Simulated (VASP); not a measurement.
Calculation: PBE GGA, VASP's PBE PAW potentials (set 64) (plane waves; VASP).

The input files of a VASP run:

File POSCAR:
```
ZrSe2
1
    3.8663620000     0.0000000000     0.0000000000
   -1.9331810000     3.3483680000     0.0000000000
    0.0000000000     0.0000000000    17.0998700000
Zr Se
1 2
Direct
  0.0000000000   0.0000000000   0.5000000000
  0.3333330000   0.6666670000   0.5906400000
  0.6666670000   0.3333330000   0.4093600000
```

File KPOINTS:
```
Regular mesh
0
Gamma
  8 8 1
```

INCAR:
```
SYSTEM = ZrSe2
PREC = Accurate
ENCUT = 300
EDIFF = 1E-6
NELM = 100
ALGO = Normal
LREAL = .FALSE.
LASPH = .TRUE.
ISMEAR = -1
SIGMA = 0.1
GGA = PE
LMAXMIX = 4
LWAVE = .FALSE.
LCHARG = .FALSE.
ISIF = 2
```

POTCAR, in this order: Zr_sv Se (PBE.64 set). Program: vasp_std.

Output of the run:

OSZICAR:
```
       N       E                     dE             d eps       ncg     rms          rms(c)
DAV:   1     0.898563399492E+02    0.89856E+02   -0.91294E+03   472   0.775E+02
DAV:   2    -0.119037991342E+02   -0.10176E+03   -0.10041E+03   456   0.191E+02
DAV:   3    -0.212541770135E+02   -0.93504E+01   -0.93384E+01   608   0.470E+01
DAV:   4    -0.213922165675E+02   -0.13804E+00   -0.13797E+00   440   0.646E+00
DAV:   5    -0.213981993854E+02   -0.59828E-02   -0.59827E-02   536   0.887E-01    0.127E+01
DAV:   6    -0.196294720361E+02    0.17687E+01   -0.82260E+00   376   0.146E+01    0.507E+00
DAV:   7    -0.195746696342E+02    0.54802E-01   -0.50028E-01   432   0.415E+00    0.208E+00
DAV:   8    -0.195730149704E+02    0.16547E-02   -0.78542E-02   440   0.168E+00    0.465E-01
DAV:   9    -0.195725646955E+02    0.45027E-03   -0.68134E-03   464   0.616E-01    0.200E-01
DAV:  10    -0.195719912937E+02    0.57340E-03   -0.12473E-03   528   0.233E-01    0.711E-02
DAV:  11    -0.195718061618E+02    0.18513E-03   -0.12380E-04   400   0.575E-02    0.279E-02
DAV:  12    -0.195716679134E+02    0.13825E-03   -0.28347E-04   456   0.657E-02    0.230E-02
DAV:  13    -0.195717588443E+02   -0.90931E-04   -0.76415E-05   392   0.380E-02    0.119E-02
DAV:  14    -0.195717842818E+02   -0.25438E-04   -0.19747E-05   432   0.161E-02    0.105E-02
DAV:  15    -0.195718601194E+02   -0.75838E-04   -0.13875E-05   408   0.135E-02    0.507E-03
DAV:  16    -0.195718851262E+02   -0.25007E-04   -0.10302E-06   344   0.427E-03    0.342E-03
DAV:  17    -0.195719434449E+02   -0.58319E-04   -0.45114E-06   336   0.609E-03    0.110E-03
DAV:  18    -0.195719630082E+02   -0.19563E-04   -0.17777E-06   352   0.338E-03    0.469E-04
DAV:  19    -0.195719665744E+02   -0.35663E-05   -0.18888E-07   296   0.128E-03    0.313E-04
DAV:  20    -0.195719678146E+02   -0.12402E-05   -0.85360E-08   264   0.835E-04    0.620E-05
DAV:  21    -0.195719678985E+02   -0.83865E-07   -0.61961E-09   216   0.302E-04
   1 F= -.19571968E+02 E0= -.19570336E+02  d E =-.326452E-02
```

**OUTCAR**
```
------------------------ aborting loop because EDIFF is reached ----------------------------------------
  FORCE on cell =-STRESS in cart. coord.  units (eV):
  Direction    XX          YY          ZZ          XY          YZ          ZX
  --------------------------------------------------------------------------------------
  Total       -1.0210751     -1.0210753      0.0063012      0.0000000      0.0000000      0.0000000
  in kB       -7.3899208     -7.3899221      0.0456040      0.0000000      0.0000000      0.0000000
  external PRESSURE =      -4.9114129 kB  Pullay stress =       0.0000000 kB
  volume of cell :      221.37
      direct lattice vectors                 reciprocal lattice vectors
     3.866362000  0.000000000  0.000000000     0.258641069  0.149326478  0.000000000
    -1.933181000  3.348368000  0.000000000     0.000000000  0.298652956  0.000000000
     0.000000000  0.000000000 17.099870000     0.000000000  0.000000000  0.058479977
  FREE ENERGIE OF THE ION-ELECTRON SYSTEM (eV)
  ---------------------------------------------------
  free  energy   TOTEN  =       -19.5719678985 eV

  energy  without entropy=      -19.5687033736  energy(sigma->0) =      -19.57033564
```
(Selected blocks of OUTCAR.)

OUTCAR:
```
 val. band max:       -2.3256344270   @ k =   0.0000   0.0000   0.0000

 cond. band min:      -1.6192296843   @ k =   0.5000   0.0000   0.0000


 Fermi energy:        -2.0249283355

 k-point     1 :       0.0000    0.0000    0.0000
  band No.  band energies     occupation
      1     -51.7755      2.00000
      2     -29.8101      2.00000
      3     -29.7137      2.00000
      4     -29.7137      2.00000
      5     -15.0381      2.00000
      6     -14.1574      2.00000
      7      -6.0855      2.00000
      8      -4.8135      2.00000
      9      -4.8135      2.00000
     10      -3.2141      1.99999
     11      -2.3256      1.90579
     12      -2.3256      1.90578
     13      -1.1609      0.00035
     14      -1.1609      0.00035
     15      -0.4438      0.00000
     16       2.2343      0.00000

 k-point     2 :       0.1250    0.0000    0.0000
  band No.  band energies     occupation
      1     -51.7742      2.00000
      2     -29.8052      2.00000
      3     -29.7355      2.00000
      4     -29.7184      2.00000
      5     -14.9154      2.00000
      6     -14.1593      2.00000
      7      -5.9127      2.00000
      8      -5.1176      2.00000
      9      -4.7407      2.00000
     10      -3.3237      2.00000
     11      -2.9233      1.99975
     12      -2.7571      1.99868
     13      -1.0898      0.00017
     14      -0.6795      0.00000
     15      -0.1559      0.00000
     16       1.5152      0.00000

 k-point     3 :       0.2500    0.0000    0.0000
  band No.  band energies     occupation
      1     -51.7709      2.00000
      2     -29.7948      2.00000
      3     -29.7858      2.00000
      4     -29.7296      2.00000
      5     -14.6084      2.00000
      6     -14.1569      2.00000
      7      -5.6419      2.00000
      8      -5.3897      2.00000
      9      -4.6280      2.00000
     10      -4.6176      2.00000
     11      -3.2410      1.99999
     12      -2.9004      1.99968
     13      -1.3167      0.00168
...
```

At this cut-off the stress carries a Pulay error, which pulls relaxed volumes low. The cell holds a wide vacuum, so values per volume refer to the whole cell.

The cell is a sheet with vacuum, built from a generated structure.
